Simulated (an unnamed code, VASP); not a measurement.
# Cross-check of Te2Pt between VASP and the unnamed code, part 2 of 2

Aim: how closely do two programs agree when they are given the same cell, functional and k mesh? The cell is taken from a series of runs on this material, whose earlier steps may have relaxed, scaled, displaced or heated it; both programs get it as it stands.

VASP 6.6.1 and the unnamed code.

So far: Set-up; VASP: zone-centre phonons, PBE.

**3. The unnamed code: zone-centre phonons, PBE**

Level of this step: the unnamed code beside VASP: Kohn-Sham DFT, plane waves, PBE (unnamed code).

The unnamed code runs on its PAW soft_1 files.

The same cell, functional, mesh and smearing now go to the unnamed code, which takes its cutoff from its data sets.

The input, input.yaml:

```yaml
crystal:
  lattice:
    - [4.0987562404, 0.0, 0.0]
    - [-2.0493781202, 3.3805971697, 0.0]
    - [0.0, 0.0, 31.0]
  atoms:
    - { symbol: Pt, position: [0.3267865217, 0.6535730434, 0.3225806452] }
    - { symbol: Te, position: [0.6699400725, 0.339880145, 0.3707638123] }
    - { symbol: Te, position: [0.6699400725, 0.339880145, 0.2743974781] }
  periodic: [true, true, false]
kpoints:
  mp_grid: { grid: [12, 12, 1] }
hamiltonian:
  xc: pbe
  pseudopotentials: { kind: paw, paw: { folder: soft_1 } }
scf:
  occupations: { method: methfessel_paxton, width: 0.2 }
output:
  eigenvalues: true
phonons:
  method: dfpt
```

Started as:

```
> dft run input.yaml --threads 4 --pin off --max-ram 16384MiB --backend cpu --events-out ev --progress --plain --runs-dir out
```

Numbers of over 12 decimals in the logs are rounded to 6 here.

The log of the run:

```text
Warning: crystal.symmetry: narrowed to the stabiliser of the run's FFT grids — unitary ops 4 → 2. A phonons.method: dfpt run fills in the rows of the dynamical matrix that it does not solve by its symmetry operations, which is exact only for operations that map its FFT grids onto themselves: filled in by any other, the frequencies could depend on the order in which like atoms are typed, or, by more than the grids' own error, on where the crystal sits among the grids' points. Excluded: 2 operations. The run can therefore solve more perturbations, solve them on more k-points, or both, and cost more. [rest of the remark cut]
Engine: dft, aarch64-unknown-linux-gnu
Pseudopotentials: kind: paw
Pseudopotential: Pt, paw, valence charge 18, recommended cutoff 420 eV (normal), soft_1/Pt.paw
Pseudopotential: Te, paw, valence charge 16, recommended cutoff 420 eV (normal), soft_1/Te.paw
Functional definition: PBE
  parameter kappa = 0.804
  parameter beta = 0.066725
  exchange = pbe_x(kappa = kappa, mu = beta*pi^2/3)
  correlation = pbe_c(beta = beta)
Crystal: 3 atoms, lattice volume = 429.544 Å³
Basis set: ecut = 420 eV, 8431 PW (Γ), exchange–correlation on 60×60×432 points (8 copies of the dense FFT grid, shifted against one another)
Bands: 30, of which v1, the nominal top of the filled ones, is band 25 counted from 1 (24 counted from 0)
Symmetry: 4 space group operations
k-points: 43 of 144 (irreducible under 2 space group operations, time reversal used)
Non-local potential: Pt, projectors of the file, l = 0: 3, l = 1: 2, l = 2: 2, l = 3: 1
Non-local potential: Te, projectors of the file, l = 0: 2, l = 1: 2, l = 2: 2, l = 3: 1
PAW form: soft (Blöchl's): semilocal exchange-correlation on the pseudo side does not see the compensation charge
PAW one-centre angular grid: Pt, 590 points (default); XC on 64 Gauss nodes
PAW one-centre angular grid: Te, 590 points (default); XC on 64 Gauss nodes
Initial density: superposition of atomic densities (neutral atoms: chi_scale 0, normalization atom)
Initial wavefunctions: pseudopotential atomic-orbital guess
Functional: x = pbe(κ = 0.804, μ = 0.219515), c = pbe(β = 0.066725)
iter 1 solved again at ethr=2.31e-3 eV; its pass at ethr=3.10e-3 eV (dr2=1.16e0 eV) is discarded
SCF iter   1: F=—  HF=-26485.248155 eV  |F-HF|=—  |Δ(HF+E_count)|=         —  Δρ=1.83e-2  dr2=1.17e0  ethr=2.31e-3  ⟨swp⟩=1.6  Hψ=10407  notcnv=0
preconditioner: auto → LDOS  [metal: Δε(μ)=0.009 eV  Ē_g=7.927 eV  σ=0.200 eV  W_gap=0.04  n_scr=56 (ndim 8)  ℏωp=8.4 eV  f_vac=0.769  D(μ)=2.33/eV (n_scr^D=8)  β→1.0]
SCF iter   2: F=—  HF=-26485.051246 eV  |F-HF|=—  |Δ(HF+E_count)|=   1.97e-1  S|Δr|=    0.00e0  Δρ=8.64e-3  dr2=2.91e-1  ethr=2.31e-3  ⟨swp⟩=3.5  Hψ=3154  notcnv=0
SCF iter   3: F=—  HF=-26484.973628 eV  |F-HF|=—  |Δ(HF+E_count)|=   7.76e-2  S|Δr|=    0.00e0  Δρ=1.64e-3  dr2=1.85e-2  ethr=5.81e-4  ⟨swp⟩=3.0  Hψ=3302  notcnv=0  defer=1
SCF iter   4: F=—  HF=-26484.969287 eV  |F-HF|=—  |Δ(HF+E_count)|=   4.34e-3  S|Δr|=    0.00e0  Δρ=4.79e-4  dr2=1.31e-3  ethr=3.70e-5  ⟨swp⟩=3.0  Hψ=2655  notcnv=0  defer=1
SCF iter   5: F=—  HF=-26484.969130 eV  |F-HF|=—  |Δ(HF+E_count)|=   1.57e-4  S|Δr|=    0.00e0  Δρ=1.33e-4  dr2=3.65e-4  ethr=2.63e-6  ⟨swp⟩=3.1  Hψ=2694  notcnv=0  defer=1
SCF iter   6: F=—  HF=-26484.969100 eV  |F-HF|=—  |Δ(HF+E_count)|=   3.00e-5  S|Δr|=    0.00e0  Δρ=5.69e-5  dr2=2.97e-5  ethr=7.30e-7  ⟨swp⟩=3.1  Hψ=2056  notcnv=0  defer=1
SCF iter   7: F=—  HF=-26484.969107 eV  |F-HF|=—  |Δ(HF+E_count)|=   7.05e-6  S|Δr|=    0.00e0  Δρ=1.15e-5  dr2=1.67e-6  ethr=5.95e-8  ⟨swp⟩=3.6  Hψ=2804  notcnv=0  defer=1
SCF iter   8: F=—  HF=-26484.969214 eV  |F-HF|=—  |Δ(HF+E_count)|=   1.07e-4  S|Δr|=    0.00e0  Δρ=3.70e-6  dr2=9.64e-8  ethr=3.34e-9  ⟨swp⟩=3.2  Hψ=2322  notcnv=0  defer=1
SCF iter   9: F=—  HF=-26484.969214 eV  |F-HF|=—  |Δ(HF+E_count)|=   4.38e-8  S|Δr|=    0.00e0  Δρ=1.31e-6  dr2=1.21e-8  ethr=1.93e-10  ⟨swp⟩=3.3  Hψ=2832  notcnv=0  defer=1
SCF iter  10: F=—  HF=-26484.969214 eV  |F-HF|=—  |Δ(HF+E_count)|=   6.13e-8  S|Δr|=    0.00e0  Δρ=4.03e-7  dr2=1.27e-9  ethr=2.41e-11  ⟨swp⟩=3.0  Hψ=2644  notcnv=0  defer=1
SCF iter  11: F=—  HF=-26484.969214 eV  |F-HF|=—  |Δ(HF+E_count)|=   9.10e-9  S|Δr|=    0.00e0  Δρ=1.62e-7  dr2=1.54e-10  ethr=2.54e-12  ⟨swp⟩=3.1  Hψ=2702  notcnv=0  defer=1
SCF iter  12: F=—  HF=-26484.969214 eV  |F-HF|=—  |Δ(HF+E_count)|=   3.18e-9  S|Δr|=    0.00e0  Δρ=4.57e-8  dr2=1.08e-11  ethr=1.00e-12  ⟨swp⟩=2.5  Hψ=2065  notcnv=0  defer=1
SCF iter  13: F=-26484.969214 eV  HF=-26484.969214 eV  |F-HF|=2.69e-10  |Δ(HF+E_count)|=  5.97e-10  S|Δr|=    0.00e0  Δρ=1.40e-8  dr2=1.20e-12  ethr=1.00e-12  ⟨swp⟩=14.9  Hψ=9277  notcnv=0
SCF 1 converged in 13 iterations: F = -26484.969214 eV  dr2 = 1.20e-12
  greatest PAW one-centre occupation: 1.000 electrons in one spin orbital (limit 2), on the Pt atom at site 0 (counted from 0), in its partial waves of l = 0
DFPT response loops at Γ: preconditioner auto → none (partly filled bands, converged f_vac=0.772); β = 0.50; Broyden in place of MSR1
SCF converged after 13 iterations
Stability not checked: this state was not tested for a lower state beside it, because cold or Methfessel-Paxton smearing, or corrected tetrahedra, fill the levels in a way that the test cannot read (fill_not_monotonic; see scf.lower_state_search)
Free energy (F): -26484.969214 eV
Harris-Foulkes:  -26484.969214 eV  (|F-HF|=2.69e-10)
Internal energy: -26484.962277 eV  (E = F + TS)
E sigma→0 (E₀):  -26484.967480 eV
Entropy (-TS):   -0.006937 eV (-2.312 meV/atom)
Fermi energy:    -3.938419 eV
--- Per-component energies (eV) ---
  E_band       = -1580.324996
  E_kinetic    = 940.098750
  E_local      = -107566.742783  (includes V_loc(G=0)·N_el)
  E_nonlocal   = 333.755084
  E_hartree    = 53146.168312
  E_xc         = -476.219699
  E_vxc        = -473.665019  (∫ρ·V_xc dr)
  E_paw        = -18824.518768  (= ΣΔE_a)
  E_vpaw       = -1106.108791  (= ΣTr[D̂ρ^β])
  E_aug_tail   = 0.001277  (compensation charges beyond the density's cutoff)
  E_ewald      = 45962.495549
  E_smearing   = -0.006937  (= −TS)
  E_closure    = -0.000000  (closes the sum)
  Σ components = -26484.969214   (vs F -26484.969214, Δ=0.00e0)
--- Band table (eV; the first three rows and the last of 43) ---
  k-point 0: bands = [... 21 lower, -6.5289, -4.8898, -3.5719, -3.2749, -3.2366, -3.1839, -1.9525 (-1.9525°), -0.5436, ... 1 higher]
  k-point 1: bands = [... 21 lower, -6.5829, -4.8171, -3.7555, -3.6547, -3.5947, -3.2045, -1.4710 (-1.4710°), -0.4618, ... 1 higher]
  k-point 2: bands = [... 21 lower, -6.7496, -4.8209, -4.3755, -4.2100, -4.0302, -3.1240, -0.9213 (-0.9213°), -0.2489, ... 1 higher]
  k-point 42: bands = [... 21 lower, -7.4152, -6.8757, -6.4352, -5.3749, -3.8348, -2.7408, -0.6562, 0.7607, ... 1 higher]
  ° read free of the cell's end (the report's vacuum.weakly_bound_levels)
--- Phonons (Γ-DFPT): 9 representative perturbations + reference, on 43 of 144 k-points (Σ response iterations 43) ---
  ASR residual: 9.516e-5 → 0.000e0 eV/Å²; symmetrization residual: 5.209e-5 eV/Å²
  The last average, over the group as it would stand without the narrowing to the FFT grids, took up to 5.412e-6 eV/Å² of the zone centre's force constants
  ASR residual per site (eV/Å²): 9.52e-5 2.78e-5 3.56e-5
  Γ frequencies (cm⁻¹): 0.00 0.00 0.00 83.42 84.30 106.75 107.06 109.43 152.52
  non-analytic LO–TO correction: not included (Born effective charges unavailable; polar crystals: no LO–TO splitting at Γ)
```

Run time: 3.6 min. Hardware: 4 threads of Arm Neoverse V1, shared host; peak memory 2.1 GiB.

The column dr2 measures how far the density is from self-consistency, as an energy; F and HF (Harris–Foulkes) agree once it is small.

**4. Differences**

Known differences besides the potentials themselves: the unnamed code cuts the interaction across the vacuum, VASP repeats the sheet without a dipole correction; the data sets hold 50 valence electrons in the unnamed code (on its PAW soft_1 files) and 22 in VASP; the cutoff is 420 eV in the unnamed code and 500 eV in VASP. Total energies have different zeros and are not compared.

Both answers:

| quantity | unnamed code | VASP | difference |
| --- | --- | --- | --- |
| optical mode 1 (cm⁻¹) | 83.4 | 83.4 | +0.01 % |
| optical mode 2 (cm⁻¹) | 84.3 | 84.1 | +0.24 % |
| optical mode 3 (cm⁻¹) | 106.8 | 106.9 | -0.12 % |
| optical mode 4 (cm⁻¹) | 107.1 | 107.1 | -0.07 % |
| optical mode 5 (cm⁻¹) | 109.4 | 109.2 | +0.24 % |
| optical mode 6 (cm⁻¹) | 152.5 | 153.3 | -0.50 % |

Modes are paired by rising frequency, not by their patterns, so a pair may set unlike modes beside each other; they are those without the splitting of longitudinal modes. Where the cell holds vacuum, a pressure given here is an average over it and none of the material.

**5. Outcome**

```json
{"r.m.s. difference of the optical zone-centre modes, each program's sorted by frequency (zone-centre phonons, PBE)": "0.34 cm⁻¹"}
```

What this shows: The r.m.s. difference of the optical zone-centre modes, each program's sorted by frequency is 0.34 cm⁻¹ (zone-centre phonons, PBE). The data sets hold unlike numbers of valence electrons (50 in the unnamed code and 22 in VASP), so part of the differences may come from the potentials. How closely two codes agree says nothing of how well the functional describes the real material.

[Lines on the potential files, build, host, timing and source positions are cut from VASP's logs without a mark.]

[Logs are printed without paths, hosts, clocks, repeated set-up lines and the standing remarks that a program may print on its own settings, such as how far it seeks lower states.]

[Hosts, paths, dates, database ids (printed as entryN), source tags and the programs' standing remarks are cut or masked in the printed files.]

[VASP runs that did not converge can be left out without a line of their own.]
